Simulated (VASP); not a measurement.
VASP, PAW. Formation energy of TiCo (CsCl type) (0 K, solid elements as references).

```csv
level,formation energy (eV/atom)
SCAN,-0.344
r2SCAN,-0.276
```

Q: Estimate the formation energy from PBE, PBEsol, LDA.

A: 
| Quantity | Value |
|---|---|
| PBE | -0.380 eV/atom |
| PBEsol | -0.405 eV/atom |
| LDA | -0.461 eV/atom |

Only levels that ran to the end are used. Left out are those held back, those with too coarse a band path, GW runs whose mesh misses a band edge, hybrids' fits of cells that aren't cubic and levels without matching references; a question may draw on a part of the rest.
